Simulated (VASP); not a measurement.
The cell holds one Ge (diamond) (110) slab, with vacuum along c, ions free to move until forces fall under 0.03 eV/Å, no reconstruction beyond this cell, dipole correction on.

Consider the following.

```yaml
crystal:
  lattice:
    - [5.75677, 0.00000, 0.00000]
    - [0.00000, 4.07065, 0.00000]
    - [0.00000, 0.00000, 31.54444]
  atoms:
    - { symbol: Ge, position: [0.12875, 0.00000, 0.72606] }
    - { symbol: Ge, position: [0.37125, 0.50000, 0.72606] }
    - { symbol: Ge, position: [0.62298, 0.50000, 0.66164] }
    - { symbol: Ge, position: [0.87702, 0.00000, 0.66164] }
    - { symbol: Ge, position: [0.12575, 0.00000, 0.59670] }
    - { symbol: Ge, position: [0.37425, 0.50000, 0.59670] }
    - { symbol: Ge, position: [0.62526, 0.50000, 0.53219] }
    - { symbol: Ge, position: [0.87474, 0.00000, 0.53219] }
    - { symbol: Ge, position: [0.12526, 0.00000, 0.46781] }
    - { symbol: Ge, position: [0.37474, 0.50000, 0.46781] }
    - { symbol: Ge, position: [0.62575, 0.50000, 0.40330] }
    - { symbol: Ge, position: [0.87425, 0.00000, 0.40330] }
    - { symbol: Ge, position: [0.12298, 0.00000, 0.33836] }
    - { symbol: Ge, position: [0.37702, 0.50000, 0.33836] }
    - { symbol: Ge, position: [0.62875, 0.50000, 0.27394] }
    - { symbol: Ge, position: [0.87125, 0.00000, 0.27394] }
```

These are PBE GGA, VASP's PBE PAW potentials (set 64) (plane waves; VASP) values and carry that method's errors. Numerical set-up: 400 eV cut-off, 5×7×1 Γ-centred mesh, first-order Methfessel-Paxton smearing of 0.10 eV, potentials Ge_d.

Slab and bulk use different k-meshes, so the surface energy is good to a few per cent at best.

```
Item                                                        Result
------------------------  ----------------------------------------
surface energy                                           78 meV/Å²
work function                                              4.72 eV
band gap (on the k-mesh)  none (metal, semimetal or under 0.01 eV)
```

The cell is a thin slab with vacuum, built from Ge (diamond): (110) face.
